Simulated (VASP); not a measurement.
# Li (P6/mmm) in VASP: a series of runs

The runs below take Li through single point, with PBE.

All numbers are computed with VASP 6.6.1; they aren't measurements. Logs are shortened: lines on timing, memory, paths and dates and some standing lists are left out, and cuts for length are marked.

**1. The structure**

It takes space group P6/mmm (No. 191, hexagonal). Conventional cell: a = 4.928 Å, b = 4.928 Å, c = 2.891 Å, α = 90.00°, β = 90.00°, γ = 120.00°. Around Li (site symmetry 6/mmm) lie 14 Li at 2.89 to 3.19 Å. Li (site symmetry -6m2) is surrounded by 11 Li at 2.84 to 3.19 Å.

The cell was built by a generator and needn't be a form met in nature.

**2. Single point, PBE**

INCAR

```
SYSTEM = Li
PREC = Accurate ; ENCUT = 520
EDIFF = 1E-6 ; ISMEAR = 0
SIGMA = 0.1 ; LREAL = .False.
LASPH = .True. ; NELM = 80
ALGO = Normal ; ISIF = 2
LWAVE = .False. ; LCHARG = .False.
GGA = PE ; NBANDS = 12
```

KPOINTS

```
Automatic mesh
0
Gamma
  12 12 14
  0 0 0
```

POSCAR

```
Li
1.0
    4.9275840453      0.0000000000      0.0000000000
   -2.4637920226      4.2674129625      0.0000000000
    0.0000000000      0.0000000000      2.8908640716
Li
3
Direct
    0.0000000000      0.0000000000      0.0000000000
    0.3333333333      0.6666666667      0.5000000000
    0.6666666667      0.3333333333      0.5000000000
```

Potentials or basis: VASP PAW PBE potentials, release 64 (Li_sv).

Run with:

```console
> cat potpaw_PBE.64/Li_sv/POTCAR > POTCAR
> mpirun -np 1 vasp_std > vasp.out
```

OUTCAR:

```text
SYSTEM = Li
   PREC = Accurate
   ENCUT = 520
   EDIFF = 1E-6
   ISMEAR = 0
   LREAL = .False.
   LASPH = .True.
   NELM = 80
   ISIF = 2
   GGA = PE

 ion  position               nearest neighbor table
   1  0.000  0.000  0.000-
   2  0.333  0.667  0.500-
   3  0.667  0.333  0.500-

  LATTYP: Found a hexagonal cell.
 ALAT       =     4.9275840453
 C/A-ratio  =     0.5866696631

  Lattice vectors:

 A1 = (   4.9275840453,   0.0000000000,   0.0000000000)
 A2 = (  -2.4637920226,   4.2674129625,   0.0000000000)
 A3 = (   0.0000000000,   0.0000000000,   2.8908640716)

Analysis of symmetry for initial positions (statically):
=====================================================================
 Subroutine PRICEL returns:
 Original cell was already a primitive cell.

 Routine SETGRP: Setting up the symmetry group for a
 hexagonal supercell.

 Subroutine GETGRP returns: Found 24 space group operations
 (whereof 24 operations were pure point group operations)
 out of a pool of 24 trial point group operations.

The static configuration has the point symmetry D_6h.

Analysis of symmetry for dynamics (positions and initial velocities):
=====================================================================
 Subroutine PRICEL returns:
 Original cell was already a primitive cell.

 Routine SETGRP: Setting up the symmetry group for a
 hexagonal supercell.

 Subroutine GETGRP returns: Found 24 space group operations
 (whereof 24 operations were pure point group operations)
 out of a pool of 24 trial point group operations.

The dynamic configuration has the point symmetry D_6h.

 Subroutine INISYM returns: Found 24 space group operations
 (whereof 24 operations are pure point group operations),
 and found     1 'primitive' translations

----------------------------------------------------------------------------------------

                                     Primitive cell

  volume of cell :      60.7892

  direct lattice vectors                    reciprocal lattice vectors
     4.927584045  0.000000000  0.000000000     0.202939207  0.117167006  0.000000000
    -2.463792023  4.267412962  0.000000000     0.000000000  0.234334012  0.000000000
     0.000000000  0.000000000  2.890864072     0.000000000  0.000000000  0.345917337

  length of vectors
     4.927584045  4.927584045  2.890864072     0.234334012  0.234334012  0.345917337

  position of ions in fractional coordinates (direct lattice)
[... 92 lines left out ...]
   NELECT =       9.0000    total number of electrons
   NUPDOWN=      -1.0000    fix difference up-down
   EMIN   =  10.00;   EMAX   =-10.00  energy-range for DOS
   EFERMI =   0.00;   METHOD = LEGACY
   ISMEAR =     0;   SIGMA  =   0.10  broadening in eV -4-tet -1-fermi 0-gaus
   EFERMI_NEDOS =   21; number of points for ismear=-14 and -15
   IALGO  =     38    algorithm
   IMIX   =      4    mixing-type and parameters
     AMIX     =   0.40;   BMIX     =  1.00
     AMIX_MAG =   1.60;   BMIX_MAG =  1.00
  volume/ion in A,a.u.               =      20.26       136.74
  Fermi-wavevector in a.u.,A,eV,Ry     =   0.866058  1.636612 10.205133  0.750056
  Thomas-Fermi vector in A             =   1.984391
   LORBIT       =      0    0 simple, 1 ext, 2 COOP (PROOUT), +10 PAW based schemes
   GGA     = PE    functional components
   LHFCALC =     F    Hartree Fock is set to
   AEXX    =    0.0000 exact exchange contribution
   IVDW    =     0    specifies the selected vdW correction
   LEPSILON=     F    determine dielectric tensor
   LRPA    =     F    only Hartree local field effects (RPA)
 non-spin polarized calculation
 Gauss-broadening in eV      SIGMA  =   0.10
  energy-cutoff  :      520.00
  volume of cell :       60.79
 maximum number of plane-waves:      1653
 NGX is ok and might be reduce to    40
   NGX = 19   NGY = 19   NGZ = 11

 number of electron       8.9999989 magnetization

 Free energy of the ion-electron system (eV)
  ---------------------------------------------------
  ext. energy  EPLUGINS =         0.00000000
  ---------------------------------------------------
  free energy    TOTEN  =        -5.68485620 eV

  energy without entropy =       -5.67811509  energy(sigma->0) =       -5.68148564

 E-fermi :   0.6391     XC(G=0):  -7.0448

 val. band max:        0.6291640647   @ k =   0.1667   0.1667   0.0714
 cond. band min:       0.6399766582   @ k =   0.4167   0.0833   0.0714
 fundamental gap:      0.0108125935
 Fermi energy:         0.6391439940

 k-point     1 :       0.0000    0.0000    0.0000
  band No.  band energies     occupation
      1     -45.9607      2.00000
      2     -45.9400      2.00000
      3     -45.8430      2.00000
      4      -2.9321      2.00000
      5       2.7329      0.00000
      6       2.7329      0.00000
      7       2.7900      0.00000
      8       2.7901      0.00000
      9       6.4805      0.00000
     10       6.6520      0.00000
     11      10.7649      0.00000
     12      14.9743      0.00000
[... 331 lines left out ...]
 k-point    24 :       0.3333    0.0000    0.0714
  band No.  band energies     occupation
      1     -45.9555      2.00000
      2     -45.9436      2.00000
      3     -45.8427      2.00000
      4      -2.1818      2.00000
      5      -0.1438      2.00000
      6       1.0474      0.00000
      7       3.7800      0.00000
      8       6.4232      0.00000
      9       8.1632      0.00000
     10       9.3731      0.00000
     11      10.7805      0.00000
     12      11.5276      0.00000

 [... further k-points ...]

------------------------ aborting loop because EDIFF is reached ----------------------------------------

  FORCE on cell =-STRESS in cart. coord.  units (eV):
  Direction    XX          YY          ZZ          XY          YZ          ZX
  --------------------------------------------------------------------------------------
  -------------------------------------------------------------------------------------
  Total       -0.0381760     -0.0381760     -0.0199158     -0.0000000     -0.0000000      0.0000000
  in kB       -1.0061774     -1.0061774     -0.5249069     -0.0000000     -0.0000000      0.0000000
  external PRESSURE =      -0.8457539 kB  Pullay stress =       0.0000000 kB

 VOLUME and BASIS-vectors are now :
 -----------------------------------------------------------------------------
  energy-cutoff  :      520.00
  volume of cell :       60.79
      direct lattice vectors                 reciprocal lattice vectors
     4.927584045  0.000000000  0.000000000     0.202939207  0.117167006  0.000000000
    -2.463792023  4.267412962  0.000000000     0.000000000  0.234334012  0.000000000
     0.000000000  0.000000000  2.890864072     0.000000000  0.000000000  0.345917337

 POSITION                                       TOTAL-FORCE (eV/Angst)
 -----------------------------------------------------------------------------------
      0.00000      0.00000      0.00000         0.000000      0.000000     -0.000000
     -0.00000      2.84494      1.44543        -0.000000      0.000000     -0.000000
      2.46379      1.42247      1.44543         0.000000      0.000000      0.000000
 -----------------------------------------------------------------------------------
    total drift:                               -0.000000      0.000000      0.000000

  FREE ENERGIE OF THE ION-ELECTRON SYSTEM (eV)
  ---------------------------------------------------
  free  energy   TOTEN  =        -5.6848562003 eV

  energy  without entropy=       -5.6781150857  energy(sigma->0) =       -5.68148564
```

OSZICAR:

```text
N       E                     dE             d eps       ncg     rms          rms(c)
DAV:   1     0.264749989503E+02    0.26475E+02   -0.35502E+03  3648   0.654E+02
DAV:   2     0.714156268590E+00   -0.25761E+02   -0.25063E+02  4252   0.150E+02
DAV:   3    -0.559535396179E+01   -0.63095E+01   -0.62421E+01  7104   0.398E+01
DAV:   4    -0.568798662616E+01   -0.92633E-01   -0.92552E-01  4536   0.817E+00
DAV:   5    -0.569011642701E+01   -0.21298E-02   -0.21297E-02  5748   0.980E-01    0.384E-01
DAV:   6    -0.568657320676E+01    0.35432E-02   -0.10769E-03  6692   0.166E-01    0.220E-01
DAV:   7    -0.568486292883E+01    0.17103E-02   -0.24091E-03  7232   0.224E-01    0.517E-02
DAV:   8    -0.568485871060E+01    0.42182E-05   -0.52052E-05  4632   0.677E-02    0.761E-03
DAV:   9    -0.568485746022E+01    0.12504E-05   -0.39506E-06  5632   0.191E-02    0.130E-03
DAV:  10    -0.568485641691E+01    0.10433E-05   -0.21945E-07  3180   0.430E-03    0.142E-03
DAV:  11    -0.568485620025E+01    0.21666E-06   -0.94543E-08  2792   0.245E-03
   1 F= -.56848562E+01 E0= -.56814856E+01  d E =-.674111E-02
```

stdout:

```text
POSCAR found type information on POSCAR Li
 POSCAR found :  1 types and       3 ions
 scaLAPACK will be used
 LDA part: xc-table for (Slater+PW92), standard interpolation
 POSCAR, INCAR and KPOINTS ok, starting setup
 FFT: planning ... GRIDC
 FFT: planning ... GRID_SOFT
 FFT: planning ... GRID
 WAVECAR not read
 entering main loop
```

It took 40 s on 1 thread of Intel Xeon Platinum 8488C (Sapphire Rapids), shared host; peak memory 0.22 GiB.

Results:

* Free energy: -5.6849 eV
* Band gap on the k mesh: none (metal or under the smearing width)

Caveat: the cutoff is under 1.25 times the usual one of these potentials, so pressure, stress and relaxed cells hold a basis-set (Pulay) error.

**3. Single point, PBE**

INCAR

```
  PREC = Accurate
  ENCUT = 520
  EDIFF = 1E-7
  ISMEAR = 0
  SIGMA = 0.1
  LREAL = False
  LASPH = True
  NELM = 100
  ALGO = Fast
  ISIF = 2
  LWAVE = False
  LCHARG = False
  GGA = PE
  NBANDS = 12
```

KPOINTS

```
Automatic mesh
0
Gamma
  12 12 16
```

POSCAR

```
Li
1.0
    4.9239459263      0.0000000000      0.0000000000
   -2.4619729631      4.2642622591      0.0000000000
    0.0000000000      0.0000000000      2.8954825089
Li
3
Direct
    0.0000000000      0.0000000000      0.0000000000
    0.3333333333      0.6666666667      0.5000000000
    0.6666666667      0.3333333333      0.5000000000
```

Potentials or basis: VASP PAW PBE potentials, release 64 (Li_sv).

Run with:

```console
> cat potpaw_PBE.64/Li_sv/POTCAR > POTCAR
> mpirun -np 1 vasp_std > vasp.out
```

It took 82 s on 1 thread of Intel Xeon Platinum 8488C (Sapphire Rapids), shared host; peak memory 0.23 GiB.

The run converged. Its results:

```yaml
Free_energy: -5.6836 eV
Band_gap_on_the_k_mesh: none (metal or under the smearing width)
```

Levels at points of the mesh, in eV from the Fermi level:
```
           k point  band 1  band 2  band 3  band 4  band 5  band 6  band 7  band 8  band 9
(0.00, 0.00, 0.00)  -46.60  -46.58  -46.48   -3.57    2.10    2.10    2.16    2.16    5.85
(0.50, 0.00, 0.00)  -46.60  -46.59  -46.48   -2.05   -2.02    0.10    3.09    8.09    8.17
(0.00, 0.00, 0.50)  -46.59  -46.57  -46.47   -0.54    0.10    5.42    5.44    5.44    6.35
(0.50, 0.00, 0.50)  -46.59  -46.58  -46.47    0.58    0.70    1.96    2.99    3.99    4.99
```

Caveat: the cutoff is under 1.25 times the usual one of these potentials, so pressure, stress and relaxed cells hold a basis-set (Pulay) error.

**4. Single point, PBE (omega type (P6/mmm, No. 191); cell x2)**

INCAR

```
PREC = Accurate
ENCUT = 520
EDIFF = 1E-7
ISMEAR = 0
SIGMA = 0.1
LREAL = False
LASPH = True
NELM = 100
ALGO = Fast
ISIF = 2
LWAVE = False
LCHARG = True
GGA = PE
LELF = True
LVHAR = True
NBANDS = 18
```

KPOINTS

```
Automatic mesh
0
Gamma
  8 6 4
```

POSCAR

```
Li
1.0
    0.0000000000      0.0000000000      2.8954825089
    4.9239459263      0.0000000000      0.0000000000
    0.0000000000      8.5285245181      0.0000000000
Li
6
Direct
    1.0000000000      0.5000000000      0.5000000000
    0.0000000000      0.0000000000      0.0000000000
    0.5000000000      1.0000000000      0.3333333333
    0.5000000000      0.5000000000      0.8333333333
    0.5000000000      0.5000000000      0.1666666667
    0.5000000000      1.0000000000      0.6666666667
```

Potentials or basis: VASP PAW PBE potentials, release 64 (Li_sv).

Run with:

```console
> cat potpaw_PBE.64/Li_sv/POTCAR > POTCAR
> mpirun -np 1 vasp_std > vasp.out
```

OUTCAR:

```text
PREC = Accurate
   ENCUT = 520
   EDIFF = 1E-7
   ISMEAR = 0
   LREAL = False
   LASPH = True
   NELM = 100
   ISIF = 2
   GGA = PE

 ion  position               nearest neighbor table
   1  0.000  0.500  0.500-
   2  0.000  0.000  0.000-
   3  0.500  0.000  0.333-
   4  0.500  0.500  0.833-
   5  0.500  0.500  0.167-
   6  0.500  0.000  0.667-

  LATTYP: Found a simple orthorhombic cell.
[... 728 lines left out ...]
  --------------------------------------------------------------------------------------
  -------------------------------------------------------------------------------------
  Total       -0.0116363     -0.0914223     -0.1091836      0.0000000      0.0000000      0.0000000
  in kB       -0.1533268     -1.2046326     -1.4386656      0.0000000      0.0000000      0.0000000
  external PRESSURE =      -0.9322083 kB  Pullay stress =       0.0000000 kB

 VOLUME and BASIS-vectors are now :
 -----------------------------------------------------------------------------
  energy-cutoff  :      520.00
  volume of cell :      121.59
      direct lattice vectors                 reciprocal lattice vectors
     0.000000000  0.000000000  2.895482509     0.000000000  0.000000000  0.345365581
     4.923945926  0.000000000  0.000000000     0.203089151  0.000000000  0.000000000
     0.000000000  8.528524518  0.000000000     0.000000000  0.117253576  0.000000000

 POSITION                                       TOTAL-FORCE (eV/Angst)
 -----------------------------------------------------------------------------------
      2.46197      4.26426      0.00000        -0.000000      0.000000     -0.000000
      0.00000      0.00000      0.00000        -0.000000      0.000000     -0.000000
      0.00000      2.84284      1.44774         0.000000     -0.001431      0.000000
      2.46197      7.10710      1.44774         0.000000     -0.001431      0.000000
      2.46197      1.42142      1.44774        -0.000000      0.001431     -0.000000
      0.00000      5.68568      1.44774         0.000000      0.001431      0.000000
 -----------------------------------------------------------------------------------
    total drift:                                0.000000      0.000000      0.000000

  FREE ENERGIE OF THE ION-ELECTRON SYSTEM (eV)
  ---------------------------------------------------
  free  energy   TOTEN  =       -11.3561908946 eV

  energy  without entropy=      -11.3429752142  energy(sigma->0) =      -11.34958305
```

OSZICAR:

```text
N       E                     dE             d eps       ncg     rms          rms(c)
DAV:   1     0.757602818044E+02    0.75760E+02   -0.75414E+03  2168   0.973E+02
DAV:   2     0.882105750558E+01   -0.66939E+02   -0.63570E+02  2534   0.237E+02
DAV:   3    -0.100695093645E+02   -0.18891E+02   -0.18670E+02  4240   0.558E+01
[... 13 lines left out ...]
RMM:  17    -0.113561897333E+02   -0.41048E-06   -0.44152E-07  2771   0.552E-03    0.366E-03
RMM:  18    -0.113561901399E+02   -0.40655E-06   -0.20388E-07  2588   0.349E-03    0.257E-03
RMM:  19    -0.113561906522E+02   -0.51227E-06   -0.70242E-08  2387   0.249E-03    0.943E-04
RMM:  20    -0.113561908397E+02   -0.18757E-06   -0.59603E-08  2349   0.197E-03    0.437E-04
RMM:  21    -0.113561908946E+02   -0.54902E-07   -0.69916E-08  2248   0.171E-03
   1 F= -.11356191E+02 E0= -.11349583E+02  d E =-.132157E-01
```

stdout:

```text
POSCAR found type information on POSCAR Li
 POSCAR found :  1 types and       6 ions
 scaLAPACK will be used
 LDA part: xc-table for (Slater+PW92), standard interpolation
 POSCAR, INCAR and KPOINTS ok, starting setup
 FFT: planning ... GRIDC
 FFT: planning ... GRID_SOFT
 FFT: planning ... GRID
 WAVECAR not read
 entering main loop
 num prob RMM:  14    -0.113561988229E+02    0.44964E-06   -0.23039E-06  3000   0.565E-03    0.258E-02
 num prob  num prob  num prob  num prob  num prob RMM:  17    -0.113561897333E+02   -0.41048E-06   -0.44152E-07  2771   0.552E-03    0.366E-03
WARNING in EDDRMM: call to ZHEGV failed, returncode =   8  4      9
 num prob RMM:  18    -0.113561901399E+02   -0.40655E-06   -0.20388E-07  2588   0.349E-03    0.257E-03
 num prob  num prob  num prob WARNING in EDDRMM: call to ZHEGV failed, returncode =   6  3     14
 num prob  num prob  num prob  num prob WARNING in EDDRMM: call to ZHEGV failed, returncode =   8  4      9
WARNING in EDDRMM: call to ZHEGV failed, returncode =   8  4     14
 num prob  num prob  num prob WARNING in EDDRMM: call to ZHEGV failed, returncode =   8  4     10
 num prob  num prob  num prob  num prob  num prob WARNING in EDDRMM: call to ZHEGV failed, returncode =   8  4     10
 num prob WARNING in EDDRMM: call to ZHEGV failed, returncode =   8  4      7
WARNING in EDDRMM: call to ZHEGV failed, returncode =   8  4      9
```

Run time: 2 min. Hardware: 1 thread of Intel Xeon Platinum 8488C (Sapphire Rapids), shared host; peak memory 0.27 GiB.

What came out:

```yaml
Free_energy: -11.3562 eV
Band_gap_on_the_k_mesh: none (metal or under the smearing width)
```

Levels at points of the mesh, in eV from the Fermi level:
| k point | band 7 | band 8 | band 9 | band 10 | band 11 | band 12 |
| --- | --- | --- | --- | --- | --- | --- |
| (0.00, 0.00, 0.00) | -3.58 | -2.06 | -2.03 | 0.09 | 2.10 | 2.10 |
| (0.50, 0.00, 0.00) | -0.55 | 0.09 | 0.57 | 0.69 | 1.95 | 2.98 |
| (0.00, 0.50, 0.00) | -2.43 | -2.43 | -0.96 | -0.96 | -0.93 | -0.93 |
| (0.50, 0.50, 0.00) | 0.55 | 0.55 | 0.68 | 0.68 | 2.08 | 2.08 |
| (0.00, 0.00, 0.50) | -3.19 | -3.19 | -0.16 | -0.16 | 0.60 | 0.60 |
| (0.50, 0.00, 0.50) | -0.17 | -0.17 | 0.34 | 0.34 | 3.53 | 3.53 |
| (0.00, 0.50, 0.50) | -2.06 | -2.06 | -2.03 | -2.03 | 0.09 | 0.09 |
| (0.50, 0.50, 0.50) | 0.57 | 0.57 | 0.69 | 0.69 | 1.95 | 1.95 |

Caveat: the cutoff is under 1.25 times the usual one of these potentials, so pressure, stress and relaxed cells hold a basis-set (Pulay) error.

**5. The runs side by side**

| cell | k mesh | gap on the mesh (eV) |
| --- | --- | --- |
| P6/mmm, 20.26 Å³/atom | 12 × 12 × 14 | none |
| P6/mmm, 20.27 Å³/atom | 12 × 12 × 16 | none |
| omega type (P6/mmm, No. 191); cell x2 | 8 × 6 × 4 | none |

Alike in all rows: task single point; level PBE; potentials or basis VASP PAW PBE potentials, release 64 (Li_sv); no spin polarisation; cutoff (eV) 520; smearing gaussian 0.1 eV.

Caveats: the cutoff is under 1.25 times the usual one of these potentials, so pressure, stress and relaxed cells hold a basis-set (Pulay) error.

Absolute energies hang on the potentials; compare differences alone.
